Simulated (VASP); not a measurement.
# In4Te3 (R-3m) in VASP: further runs, part 2 of 3

VASP 6.6.1. The steps go on from the part before.

### Step 4. Single point, PBE

This run uses another cell than the first one, of 30.74 Å³/atom.

File INCAR:

```
PREC = Accurate ; ENCUT = 500
EDIFF = 1E-6 ; ISMEAR = 0
SIGMA = 0.2 ; LREAL = False
LASPH = True ; NELM = 120
ALGO = Normal ; ISIF = 2
LWAVE = False ; LCHARG = True
GGA = PE ; LELF = True
LVHAR = True ; NBANDS = 44
GGA_COMPAT = False
```

File KPOINTS:

```
Automatic mesh
0
Gamma
  3 3 3
```

File POSCAR:

```
In4Te3
1.0
    3.1915586986      1.8426472723      6.0974829272
   -3.1915586986      1.8426472723      6.0974829272
    0.0000000000     -3.6852945489      6.0974829259
In Te
4 3
Direct
    0.0000000000      0.0000000000      0.5000000000
    0.5000000000      0.0000000000      0.0000000000
    0.0000000000      0.5000000000      0.0000000000
    0.0000000000      0.0000000000      0.0000000000
    0.6854753740      0.6854753740      0.6854753740
    0.3145246260      0.3145246260      0.3145246260
    0.5000000000      0.5000000000      0.5000000000
```

Potentials or basis: VASP PAW PBE potentials, release 64 (In_d, Te).

Launch:

```sh
cat potpaw_PBE.64/In_d/POTCAR potpaw_PBE.64/Te/POTCAR > POTCAR
mpirun -np 1 vasp_std > vasp.out
```

OUTCAR:

```text
PREC = Accurate
   ENCUT = 500
   EDIFF = 1E-6
   ISMEAR = 0
   LREAL = False
   LASPH = True
   NELM = 120
   ISIF = 2
   GGA = PE

 ion  position               nearest neighbor table
   1  0.000  0.000  0.500-   2 3.19   3 3.19   3 3.19   2 3.19   7 3.19   7 3.19   5 3.27   6 3.27
                             4 3.56   4 3.56
   2  0.500  0.000  0.000-   1 3.19   7 3.19   7 3.19   1 3.19   3 3.19   3 3.19   5 3.27   6 3.27
                             4 3.56   4 3.56
   3  0.000  0.500  0.000-   1 3.19   7 3.19   1 3.19   7 3.19   2 3.19   2 3.19   5 3.27   6 3.27
                             4 3.56   4 3.56
   4  0.000  0.000  0.000-   1 3.56   1 3.56   3 3.56   2 3.56   3 3.56   2 3.56   5 3.70   6 3.70
                             5 3.70   6 3.70   5 3.70   6 3.70
   5  0.685  0.685  0.685-   1 3.27   2 3.27   3 3.27   7 3.39   4 3.70   4 3.70   4 3.70
   6  0.315  0.315  0.315-   1 3.27   2 3.27   3 3.27   7 3.39   4 3.70   4 3.70   4 3.70
   7  0.500  0.500  0.500-   2 3.19   3 3.19   2 3.19   3 3.19   1 3.19   1 3.19   5 3.39   6 3.39

  LATTYP: Found a trigonal (rhomboedric) cell.
 ALAT       =     7.1246539526
 COS(alpha) =     0.5986640002

  Lattice vectors:

 A1 = (   3.1915586986,   1.8426472723,   6.0974829272)
 A2 = (  -3.1915586986,   1.8426472723,   6.0974829272)
 A3 = (   0.0000000000,  -3.6852945489,   6.0974829259)

Analysis of symmetry for initial positions (statically):
=====================================================================
 Subroutine PRICEL returns:
 Original cell was already a primitive cell.

 Routine SETGRP: Setting up the symmetry group for a
 trigonal (rhombohedral) supercell.

 Subroutine GETGRP returns: Found 12 space group operations
 (whereof 12 operations were pure point group operations)
 out of a pool of 12 trial point group operations.

The static configuration has the point symmetry D_3d.

Analysis of symmetry for dynamics (positions and initial velocities):
=====================================================================
 Subroutine PRICEL returns:
 Original cell was already a primitive cell.

 Routine SETGRP: Setting up the symmetry group for a
 trigonal (rhombohedral) supercell.

 Subroutine GETGRP returns: Found 12 space group operations
 (whereof 12 operations were pure point group operations)
 out of a pool of 12 trial point group operations.

The dynamic configuration has the point symmetry D_3d.

 Subroutine INISYM returns: Found 12 space group operations
 (whereof 12 operations are pure point group operations),
 and found     1 'primitive' translations

----------------------------------------------------------------------------------------

                                     Primitive cell

  volume of cell :     215.1527

  direct lattice vectors                    reciprocal lattice vectors
     3.191558699  1.842647272  6.097482927     0.156663263  0.090449577  0.054667366
    -3.191558699  1.842647272  6.097482927    -0.156663263  0.090449577  0.054667366
     0.000000000 -3.685294549  6.097482926     0.000000000 -0.180899154  0.054667366

  length of vectors
     7.124653953  7.124653953  7.124653953     0.188978901  0.188978901  0.188978901

  position of ions in fractional coordinates (direct lattice)
     0.000000000  0.000000000  0.500000000
     0.500000000  0.000000000  0.000000000
     0.000000000  0.500000000  0.000000000
     0.000000000  0.000000000  0.000000000
     0.685475374  0.685475374  0.685475374
     0.314524626  0.314524626  0.314524626
[... 46 lines left out ...]
   k-points           NKPTS =      6   k-points in BZ     NKDIM =      6   number of bands    NBANDS=     44
   number of dos      NEDOS =    301   number of ions     NIONS =      7
   total plane-waves  NPLWV = 157464
   dimension x,y,z NGX =    54 NGY =   54 NGZ =   54
   dimension x,y,z NGXF=   108 NGYF=  108 NGZF=  108
   ions per type =               4   3
   NGX,Y,Z   is equivalent  to a cutoff of  12.60, 12.60, 12.60 a.u.
   NGXF,Y,Z  is equivalent  to a cutoff of  25.20, 25.20, 25.20 a.u.
 SYSTEM =  unknown system
   PREC   = accura    normal or accurate (medium, high low for compatibility)
   ISTART =      0    job   : 0-new  1-cont  2-samecut
   ICHARG =      2    charge: 1-file 2-atom 10-const
   ISPIN  =      1    spin polarized calculation?
   LNONCOLLINEAR =      F non collinear calculations
   LSORBIT =      F    spin-orbit coupling
   LASPH  =      T    aspherical Exc in radial PAW
   ENCUT  =  500.0 eV  36.75 Ry    6.06 a.u.  12.99 12.99 12.99*2*pi/ulx,y,z
   NELM   =    120;   NELMIN=  2; NELMDL= -5     # of ELM steps
   EDIFF  = 0.1E-05   stopping-criterion for ELM
   LREAL  =      F    real-space projection
   EDIFFG = 0.1E-04   stopping-criterion for IOM
   NSW    =      0    number of steps for IOM
   IBRION =     -1    ionic relax: 0-MD 1-quasi-New 2-CG
   NFREE  =      0    steps in history (QN), initial steepest desc. (CG)
   ISIF   =      2    stress and relaxation
   ISYM   =      2    0-nonsym 1-usesym 2-fastsym
   POTIM  = 0.5000    time-step for ionic-motion
   TEBEG  =    0.0;   TEEND  =   0.0 temperature during run
   PSTRESS=    0.0 pullay stress
   NELECT =      70.0000    total number of electrons
   NUPDOWN=      -1.0000    fix difference up-down
   EMIN   =  10.00;   EMAX   =-10.00  energy-range for DOS
   EFERMI =   0.00;   METHOD = LEGACY
   ISMEAR =     0;   SIGMA  =   0.20  broadening in eV -4-tet -1-fermi 0-gaus
   EFERMI_NEDOS =   21; number of points for ismear=-14 and -15
   IALGO  =     38    algorithm
   IMIX   =      4    mixing-type and parameters
     AMIX     =   0.40;   BMIX     =  1.00
     AMIX_MAG =   1.60;   BMIX_MAG =  1.00
  volume/ion in A,a.u.               =      30.74       207.42
  Fermi-wavevector in a.u.,A,eV,Ry     =   1.125966  2.127767 17.249454  1.267799
  Thomas-Fermi vector in A             =   2.262645
   LORBIT       =      0    0 simple, 1 ext, 2 COOP (PROOUT), +10 PAW based schemes
   GGA     = PE    functional components
   LHFCALC =     F    Hartree Fock is set to
   AEXX    =    0.0000 exact exchange contribution
   IVDW    =     0    specifies the selected vdW correction
   LEPSILON=     F    determine dielectric tensor
   LRPA    =     F    only Hartree local field effects (RPA)
 non-spin polarized calculation
 Gauss-broadening in eV      SIGMA  =   0.20
  energy-cutoff  :      500.00
  volume of cell :      215.15
 maximum number of plane-waves:      5479
 NGX is ok and might be reduce to    54
   NGX = 25   NGY = 25   NGZ = 25

 number of electron      70.0000002 magnetization

 Free energy of the ion-electron system (eV)
  ---------------------------------------------------
  ext. energy  EPLUGINS =         0.00000000
  ---------------------------------------------------
  free energy    TOTEN  =       -19.93867255 eV

  energy without entropy =      -19.88455020  energy(sigma->0) =      -19.91161138

 E-fermi :   6.2025     XC(G=0):  -9.5080

 val. band max:        6.0381810177   @ k =   0.0000   0.0000   0.0000
 cond. band min:       6.3033854598   @ k =   0.3333   0.3333   0.3333
 fundamental gap:      0.2652044422
 Fermi energy:         6.2025258036

 k-point     1 :       0.0000    0.0000    0.0000
  band No.  band energies     occupation
      1      -8.6648      2.00000
      2      -8.5766      2.00000
      3      -8.5766      2.00000
      4      -8.5246      2.00000
      5      -8.4934      2.00000
      6      -8.3891      2.00000
[... 271 lines left out ...]
     43       9.8786      0.00000
     44      10.2289      0.00000

------------------------ aborting loop because EDIFF is reached ----------------------------------------

  FORCE on cell =-STRESS in cart. coord.  units (eV):
  Direction    XX          YY          ZZ          XY          YZ          ZX
  --------------------------------------------------------------------------------------
  -------------------------------------------------------------------------------------
  Total        0.6235387      0.6235387     -0.7166303      0.0000000      0.0000000      0.0000000
  in kB        4.6433036      4.6433036     -5.3365290      0.0000000      0.0000000      0.0000000
  external PRESSURE =       1.3166927 kB  Pullay stress =       0.0000000 kB

 VOLUME and BASIS-vectors are now :
 -----------------------------------------------------------------------------
  energy-cutoff  :      500.00
  volume of cell :      215.15
      direct lattice vectors                 reciprocal lattice vectors
     3.191558699  1.842647272  6.097482927     0.156663263  0.090449577  0.054667366
    -3.191558699  1.842647272  6.097482927    -0.156663263  0.090449577  0.054667366
     0.000000000 -3.685294549  6.097482926     0.000000000 -0.180899154  0.054667366

 POSITION                                       TOTAL-FORCE (eV/Angst)
 -----------------------------------------------------------------------------------
      0.00000     -1.84265      3.04874        -0.000000     -0.000000     -0.000000
      1.59578      0.92132      3.04874        -0.000000     -0.000000     -0.000000
     -1.59578      0.92132      3.04874         0.000000     -0.000000     -0.000000
      0.00000      0.00000      0.00000        -0.000000     -0.000000     -0.000000
      0.00000     -0.00000     12.53902        -0.000000     -0.000000      0.064520
      0.00000     -0.00000      5.75343        -0.000000      0.000000     -0.064520
      0.00000     -0.00000      9.14622         0.000000     -0.000000     -0.000000
 -----------------------------------------------------------------------------------
    total drift:                                0.000000     -0.000000      0.000000

  FREE ENERGIE OF THE ION-ELECTRON SYSTEM (eV)
  ---------------------------------------------------
  free  energy   TOTEN  =       -19.9386725503 eV

  energy  without entropy=      -19.8845502007  energy(sigma->0) =      -19.91161138
```

Run time: 2.1 min. Hardware: 1 thread of Intel Xeon 8481C, shared host; peak memory 0.38 GiB.

What came out:

* Free energy: -19.9387 eV
* Pressure: 0.1 GPa
* Largest force: 0.065 eV/Å
* Band gap on the k mesh: zero (bands 35 and 36 overlap by 0.75 eV)

Forces in eV/Å, atoms in the order of the input:
```
In   0.000  0.000  0.000
In   0.000  0.000  0.000
In   0.000  0.000  0.000
In   0.000  0.000  0.000
Te   0.000  0.000  0.065
Te   0.000  0.000 -0.065
Te   0.000  0.000  0.000
```

Levels at points of the mesh, in eV from the Fermi level:
```tsv
k point	band 33	band 34	band 35	band 36	band 37	band 38
(0.00, 0.00, 0.00)	-2.01	-1.80	-1.80	-0.16	0.10	2.69
```

Caveat: the k points lie up to 0.40 Å⁻¹ apart, too coarse for converged energies and pressures of a metal; spin-orbit coupling is left out, which moves the levels of the heavy elements.

(Continued in part 3 of 3.)

The gap in the log of VASP goes by the Fermi energy; the results here count the filled bands.